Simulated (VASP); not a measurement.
# A VASP study of Gd (Gadolinium) (LDA + U): structure first, properties next, part 5 of 12

What structure does Gd (Gadolinium) take at this level, and what are its properties? The start is a cell from a database of measured crystal structures.

VASP 6.6.1, plane waves and PAW; the level of theory is named at each step.

Still holding for the runs below: The k-mesh is coarse for a metal.

So far, moment of the cell, from the last line of the log (μB): step 2 (magnetic start: ferromagnetic) 15.5.

## Step 6: Magnetic start: antiferromagnetic, q = (1/2, 1/2, 0)

Level of this step: LDA, DFT+U (Gd f 5 eV), spin-polarised from an antiferromagnetic start; plane waves and PAW (Gd) (VASP).

Next, a pattern with opposite moments, which needs a doubled cell; q is given in the reciprocal vectors of the primitive cell.

The input, INCAR:

```
SYSTEM = Gd
PREC = Accurate
ENCUT = 450
EDIFF = 1E-06
NELM = 150
ISMEAR = 1
SIGMA = 0.2
LREAL = .FALSE.
ALGO = Normal
GGA = CA
NBANDS = 46
ISPIN = 2
MAGMOM = 7 -7 7 -7
LDAU = .TRUE.
LDAUTYPE = 2
LDAUL = 3
LDAUU = 5
LDAUJ = 0
LDAUPRINT = 1
LASPH = .TRUE.
LMAXMIX = 6
AMIX = 0.2
BMIX = 1E-04
AMIX_MAG = 0.8
BMIX_MAG = 1E-04
LORBIT = 11
LWAVE = .FALSE.
LCHARG = .FALSE.
KPAR = 4
ISIF = 2
```

The input, POSCAR:

```
Gd
1.0
    7.2720000000      0.0000000000      0.0000000000
    1.8180000000      3.1488683682      0.0000000000
    0.0000000000      0.0000000000      5.7826000000
Gd
4
Direct
    0.8333333333      0.6666666667      0.2500000000
    0.3333333333      0.6666666667      0.2500000000
    0.1666666667      0.3333333333      0.7500000000
    0.6666666667      0.3333333333      0.7500000000
```

The input, KPOINTS:

```
Automatic mesh
0
Gamma
7 7 4
0 0 0
```

The projector-augmented-wave data sets are Gd (PBE family, release 64).

Run with:

```
$ mpirun -np 4 vasp_std
```

The log of the run:

```text
[... set-up lines as in an earlier step ...]
 entering main loop
       N       E                     dE             d eps       ncg     rms          rms(c)
DAV:   1     0.839921627147E+03    0.83992E+03   -0.17909E+04 10774   0.651E+03
DAV:   2     0.322544607598E+03   -0.51738E+03   -0.45544E+03 13784   0.821E+02
DAV:   3     0.497283061298E+02   -0.27282E+03   -0.26698E+03 15004   0.496E+02
DAV:   4    -0.851827646222E+01   -0.58247E+02   -0.57258E+02 16930   0.216E+02
DAV:   5    -0.198796197599E+02   -0.11361E+02   -0.11193E+02 17460   0.110E+02    0.267E+02
DAV:   6    -0.404066781269E+02   -0.20527E+02   -0.35321E+01 15724   0.113E+02    0.211E+02
DAV:   7    -0.430253707783E+02   -0.26187E+01   -0.24857E+01 17472   0.487E+01    0.108E+02
DAV:   8    -0.437758505460E+02   -0.75048E+00   -0.12691E+01 16688   0.336E+01    0.315E+01
DAV:   9    -0.447671674030E+02   -0.99132E+00   -0.51588E+00 16976   0.248E+01    0.367E+01
DAV:  10    -0.449778754094E+02   -0.21071E+00   -0.20904E+00 17520   0.106E+01    0.364E+01
DAV:  11    -0.450539799484E+02   -0.76105E-01   -0.65935E-01 16560   0.778E+00    0.662E+01
DAV:  12    -0.450855059728E+02   -0.31526E-01   -0.34488E-01 17568   0.527E+00    0.116E+01
DAV:  13    -0.450934621983E+02   -0.79562E-02   -0.11385E-01 16440   0.322E+00    0.125E+01
DAV:  14    -0.450970681909E+02   -0.36060E-02   -0.52955E-02 17576   0.249E+00    0.111E+01
DAV:  15    -0.450987290285E+02   -0.16608E-02   -0.18275E-02 16544   0.960E-01    0.103E+01
DAV:  16    -0.450993855346E+02   -0.65651E-03   -0.10664E-02 17600   0.103E+00    0.743E+00
DAV:  17    -0.450993984447E+02   -0.12910E-04   -0.51442E-03 17000   0.609E-01    0.593E-01
DAV:  18    -0.450996757615E+02   -0.27732E-03   -0.28896E-03 17584   0.471E-01    0.609E-01
DAV:  19    -0.450998000231E+02   -0.12426E-03   -0.13510E-03 16944   0.268E-01    0.155E-01
DAV:  20    -0.450998798140E+02   -0.79791E-04   -0.84179E-04 17600   0.273E-01    0.189E-01
DAV:  21    -0.450999238168E+02   -0.44003E-04   -0.43550E-04 16816   0.140E-01    0.222E-01
DAV:  22    -0.450999522870E+02   -0.28470E-04   -0.28816E-04 17544   0.149E-01    0.403E-02
DAV:  23    -0.450999686596E+02   -0.16373E-04   -0.16422E-04 16240   0.805E-02    0.266E-02
DAV:  24    -0.450999790823E+02   -0.10423E-04   -0.10416E-04 14992   0.796E-02    0.387E-02
DAV:  25    -0.450999853881E+02   -0.63058E-05   -0.63071E-05 13880   0.524E-02    0.297E-02
DAV:  26    -0.450999894369E+02   -0.40488E-05   -0.40485E-05 12168   0.477E-02    0.326E-02
DAV:  27    -0.450999919978E+02   -0.25609E-05   -0.25607E-05  9928   0.345E-02    0.308E-02
DAV:  28    -0.450999937124E+02   -0.17146E-05   -0.17172E-05  9112   0.331E-02    0.226E-02
DAV:  29    -0.450999948566E+02   -0.11442E-05   -0.11468E-05  8760   0.260E-02    0.149E-02
DAV:  30    -0.450999956352E+02   -0.77857E-06   -0.77862E-06  8608   0.248E-02
   1 F= -.45099996E+02 E0= -.45093554E+02  d E =-.193253E-01  mag=    -0.0000
```

Run time: 2.4 min. Hardware: 4 MPI ranks of Intel Xeon 6975P-C (Granite Rapids), shared host; peak memory 1.8 GiB; 9.5 min of CPU time.

OUTCAR, selected parts (step 6):

```text
   k-points           NKPTS =     48   k-points in BZ     NKDIM =     48   number of bands    NBANDS=     46

   ENCUT  =  450.0 eV  33.07 Ry    5.75 a.u.  12.58  6.29 10.00*2*pi/ulx,y,z

   NELECT =      72.0000    total number of electrons

atom =   1  type =  1  l = 3

 onsite density matrix

spin component  1

  0.9895 -0.0000 -0.0000  0.0000  0.0000  0.0000  0.0000
 -0.0000  0.9895 -0.0000 -0.0000 -0.0000  0.0000 -0.0000
 -0.0000 -0.0000  0.9892  0.0000  0.0000 -0.0000 -0.0000
  0.0000 -0.0000  0.0000  0.9893 -0.0000  0.0000 -0.0000
  0.0000 -0.0000  0.0000 -0.0000  0.9892  0.0000 -0.0000
  0.0000  0.0000 -0.0000  0.0000  0.0000  0.9895 -0.0000
  0.0000 -0.0000 -0.0000 -0.0000 -0.0000 -0.0000  0.9892

spin component  2

  0.0031 -0.0000 -0.0001 -0.0000  0.0001 -0.0000  0.0000
 -0.0000  0.0023  0.0000 -0.0002 -0.0000  0.0000  0.0000
 -0.0001  0.0000  0.0010  0.0000 -0.0000 -0.0000 -0.0001
 -0.0000 -0.0002  0.0000  0.0045 -0.0000  0.0001  0.0000
  0.0001 -0.0000 -0.0000 -0.0000  0.0010 -0.0000 -0.0000
 -0.0000  0.0000 -0.0000  0.0001 -0.0000  0.0023 -0.0000
  0.0000  0.0000 -0.0001  0.0000 -0.0000 -0.0000  0.0007

 occupancies and eigenvectors

  o =  0.0007  v =  0.0000  0.0000  0.0000  0.0000  0.0000  0.0000  0.0000 -0.0000 -0.0000  0.2253 -0.0000  0.1301  0.0000  0.9656      0.0000  0.0000  0.0000  0.0000  0.0000  0.0000  0.0000  0.0000  0.0000  0.0000  0.0000  0.0000  0.0000  0.0000
  o =  0.0010  v =  0.0000  0.0000  0.0000  0.0000  0.0000  0.0000  0.0000  0.0000  0.0000 -0.8362 -0.0000 -0.4828 -0.0000  0.2602      0.0000  0.0000  0.0000  0.0000  0.0000  0.0000  0.0000  0.0000  0.0000  0.0000  0.0000  0.0000  0.0000  0.0000
  o =  0.0010  v =  0.0000  0.0000  0.0000  0.0000  0.0000  0.0000  0.0000  0.0640 -0.0000  0.4990 -0.0000 -0.8643 -0.0000 -0.0000      0.0000  0.0000  0.0000  0.0000  0.0000  0.0000  0.0000  0.0000  0.0000  0.0000  0.0000  0.0000  0.0000  0.0000
  o =  0.0023  v =  0.0000  0.0000  0.0000  0.0000  0.0000  0.0000  0.0000  0.0000  0.8633  0.0000  0.0798 -0.0000 -0.4984  0.0000      0.0000  0.0000  0.0000  0.0000  0.0000  0.0000  0.0000  0.0000  0.0000  0.0000  0.0000  0.0000  0.0000  0.0000
  o =  0.0024  v =  0.0000  0.0000  0.0000  0.0000  0.0000  0.0000  0.0000  0.0000  0.5000  0.0000 -0.0000 -0.0000  0.8660 -0.0000      0.0000  0.0000  0.0000  0.0000  0.0000  0.0000  0.0000  0.0000  0.0000  0.0000  0.0000  0.0000  0.0000  0.0000
  o =  0.0031  v =  0.0000  0.0000  0.0000  0.0000  0.0000  0.0000  0.0000 -0.9980  0.0000  0.0320 -0.0000 -0.0554  0.0000 -0.0000      0.0000  0.0000  0.0000  0.0000  0.0000  0.0000  0.0000  0.0000  0.0000  0.0000  0.0000  0.0000  0.0000  0.0000
  o =  0.0045  v =  0.0000  0.0000  0.0000  0.0000  0.0000  0.0000  0.0000  0.0000  0.0691 -0.0000 -0.9968 -0.0000 -0.0399 -0.0000      0.0000  0.0000  0.0000  0.0000  0.0000  0.0000  0.0000  0.0000  0.0000  0.0000  0.0000  0.0000  0.0000  0.0000
  o =  0.9891  v =  0.0000  0.0000 -0.5066 -0.0000 -0.2925  0.0000 -0.8111  0.0000  0.0000  0.0000  0.0000  0.0000  0.0000  0.0000      0.0000  0.0000  0.0000  0.0000  0.0000  0.0000  0.0000  0.0000  0.0000  0.0000  0.0000  0.0000  0.0000  0.0000
  o =  0.9892  v =  0.0932  0.0000  0.4978  0.0000 -0.8623 -0.0000  0.0000  0.0000  0.0000  0.0000  0.0000  0.0000  0.0000  0.0000      0.0000  0.0000  0.0000  0.0000  0.0000  0.0000  0.0000  0.0000  0.0000  0.0000  0.0000  0.0000  0.0000  0.0000
  o =  0.9892  v = -0.0000  0.0000 -0.7024  0.0000 -0.4055 -0.0000  0.5849  0.0000  0.0000  0.0000  0.0000  0.0000  0.0000  0.0000      0.0000  0.0000  0.0000  0.0000  0.0000  0.0000  0.0000  0.0000  0.0000  0.0000  0.0000  0.0000  0.0000  0.0000
  o =  0.9893  v = -0.0000  0.0239  0.0000  0.9996  0.0000 -0.0138 -0.0000  0.0000  0.0000  0.0000  0.0000  0.0000  0.0000  0.0000      0.0000  0.0000  0.0000  0.0000  0.0000  0.0000  0.0000  0.0000  0.0000  0.0000  0.0000  0.0000  0.0000  0.0000
[...]
o =  0.0031  v = -0.9980 -0.0000  0.0320 -0.0000 -0.0554 -0.0000 -0.0000  0.0000  0.0000  0.0000  0.0000  0.0000  0.0000  0.0000      0.0000  0.0000  0.0000  0.0000  0.0000  0.0000  0.0000  0.0000  0.0000  0.0000  0.0000  0.0000  0.0000  0.0000
  o =  0.0045  v = -0.0000 -0.0691 -0.0000  0.9968 -0.0000  0.0399 -0.0000  0.0000  0.0000  0.0000  0.0000  0.0000  0.0000  0.0000      0.0000  0.0000  0.0000  0.0000  0.0000  0.0000  0.0000  0.0000  0.0000  0.0000  0.0000  0.0000  0.0000  0.0000
  o =  0.9891  v =  0.0000  0.0000  0.0000  0.0000  0.0000  0.0000  0.0000  0.0000  0.0000 -0.5066  0.0000 -0.2925 -0.0000 -0.8111      0.0000  0.0000  0.0000  0.0000  0.0000  0.0000  0.0000  0.0000  0.0000  0.0000  0.0000  0.0000  0.0000  0.0000
  o =  0.9892  v =  0.0000  0.0000  0.0000  0.0000  0.0000  0.0000  0.0000  0.0932 -0.0000  0.4978 -0.0000 -0.8623  0.0000  0.0000      0.0000  0.0000  0.0000  0.0000  0.0000  0.0000  0.0000  0.0000  0.0000  0.0000  0.0000  0.0000  0.0000  0.0000
  o =  0.9892  v =  0.0000  0.0000  0.0000  0.0000  0.0000  0.0000  0.0000  0.0000 -0.0000  0.7024  0.0000  0.4055 -0.0000 -0.5849      0.0000  0.0000  0.0000  0.0000  0.0000  0.0000  0.0000  0.0000  0.0000  0.0000  0.0000  0.0000  0.0000  0.0000
  o =  0.9893  v =  0.0000  0.0000  0.0000  0.0000  0.0000  0.0000  0.0000 -0.0000 -0.0239  0.0000 -0.9996  0.0000  0.0138 -0.0000      0.0000  0.0000  0.0000  0.0000  0.0000  0.0000  0.0000  0.0000  0.0000  0.0000  0.0000  0.0000  0.0000  0.0000
  o =  0.9895  v =  0.0000  0.0000  0.0000  0.0000  0.0000  0.0000  0.0000 -0.9956 -0.0000  0.0466  0.0000 -0.0807  0.0000 -0.0000      0.0000  0.0000  0.0000  0.0000  0.0000  0.0000  0.0000  0.0000  0.0000  0.0000  0.0000  0.0000  0.0000  0.0000
  o =  0.9895  v =  0.0000  0.0000  0.0000  0.0000  0.0000  0.0000  0.0000  0.0000 -0.8657 -0.0000  0.0277  0.0000  0.4998  0.0000      0.0000  0.0000  0.0000  0.0000  0.0000  0.0000  0.0000  0.0000  0.0000  0.0000  0.0000  0.0000  0.0000  0.0000
  o =  0.9895  v =  0.0000  0.0000  0.0000  0.0000  0.0000  0.0000  0.0000  0.0000 -0.5000 -0.0000 -0.0000  0.0000 -0.8660  0.0000      0.0000  0.0000  0.0000  0.0000  0.0000  0.0000  0.0000  0.0000  0.0000  0.0000  0.0000  0.0000  0.0000  0.0000

 E-fermi :   2.7198

 spin component 1
 k-point     1 :       0.0000    0.0000    0.0000
  band No.  band energies     occupation
    ...
     31      -1.9408      1.00000
     32       0.6251      1.00000
     33       1.0291      1.00000
     34       1.2956      1.00000
     35       1.7119      1.00000
     36       3.0873     -0.01303
     37       4.0973     -0.00000
     38       4.1220     -0.00000
     39       4.1903     -0.00000
     40       4.2775     -0.00000
    ...

 k-point     2 :       0.1429    0.0000    0.0000
  band No.  band energies     occupation
    ...
     31      -1.8169      1.00000
     32       0.7117      1.00000
     33       0.8713      1.00000
     34       1.3979      1.00000
     35       1.7975      1.00000
     36       3.0291     -0.02554
     37       3.9576     -0.00000
     38       4.0332     -0.00000
     39       4.1365     -0.00000
     40       4.2332     -0.00000
    ...

  Total       -3.3448610     -3.5591431     -3.3078922     -0.1855737      0.0000000      0.0000000
  in kB      -40.4722299    -43.0650053    -40.0249139     -2.2454094      0.0000000      0.0000000
  external PRESSURE =     -41.1873830 kB  Pullay stress =       0.0000000 kB

 POSITION                                       TOTAL-FORCE (eV/Angst)
 -----------------------------------------------------------------------------------
      7.27200      2.09925      1.44565         0.010573     -0.006105     -0.000000
      3.63600      2.09925      1.44565         0.010573     -0.006105      0.000000
      1.81800      1.04962      4.33695        -0.010573      0.006105      0.000000
      5.45400      1.04962      4.33695        -0.010573      0.006105     -0.000000
 -----------------------------------------------------------------------------------
    total drift:                               -0.000000     -0.000000     -0.000000

  FREE ENERGIE OF THE ION-ELECTRON SYSTEM (eV)
  ---------------------------------------------------
  free  energy   TOTEN  =       -45.0999956352 eV

  energy  without entropy=      -45.0806703345  energy(sigma->0) =      -45.09355387

 magnetization (x)
# of ion       s       p       d       f       tot
--------------------------------------------------
    1        0.010  -0.058   0.164   6.905   7.021
    2       -0.010   0.058  -0.164  -6.905  -7.021
    3        0.010  -0.058   0.164   6.905   7.021
    4       -0.010   0.058  -0.164  -6.905  -7.021
--------------------------------------------------
tot          0.000   0.000   0.000   0.000   0.000

[... 2 parts as in an earlier step ...]

[... 13 further parts left out ...]
```

Numbers from this step:

```
irreducible k-points    : 48
symmetry operations     : 8
free energy (TOTEN)     : -45.10 eV
energy at zero smearing : -45.09 eV
Fermi energy            : 2.720 eV
pressure                : -4.119 GPa
```

The energy lies +47.4 meV an atom from the first pattern. The run ends antiferromagnetic with a largest moment of 7.02 μB, and the mesh shows no gap.

## Step 7: The orders side by side

This step: collinear orders at LDA, DFT+U (Gd f 5 eV); plane waves and PAW (VASP 6.6.1).

Derived from the runs above.

Patterns, by row:

| start | atoms | energy less that of the first (meV/atom) | largest site moment (μB) | end state |
| --- | --- | --- | --- | --- |
| ferromagnetic | 2 | 0 | 7.12 | ferromagnetic |
| antiferromagnetic within the cell | 2 | 27.6 | 7.05 | antiferromagnetic |
| antiferromagnetic, q = (0, 0, 1/2) | 4 | 28.9 | 7.08 | antiferromagnetic |
| antiferromagnetic, q = (1/2, 1/2, 1/2) | 4 | 36.8 | 7.04 | antiferromagnetic |
| antiferromagnetic, q = (1/2, 1/2, 0) | 4 | 47.4 | 7.02 | antiferromagnetic |

The session goes on in the lowest magnetic state found: ferromagnetic. The patterns fill cells of other size, so they are sampled unlike, which blurs small differences between them. The next one lies 27.6 meV an atom higher.

[end of part 5 of 12]

[Lines on the potential files, build, host, timing and source positions are cut from VASP's logs without a mark.]

[Logs are printed without paths, hosts, clocks, repeated set-up lines and the standing remarks that a program may print on its own settings, such as how far it seeks lower states.]

[Hosts, paths, dates, database ids (printed as entryN), source tags and the programs' standing remarks are cut or masked in the printed files.]

[A measured line is paired with the nearest computed mode of its activity, which favours agreement.]

[In band tables of VASP the shares of atoms and orbitals are scaled to a sum of 1 inside the atoms' spheres.]
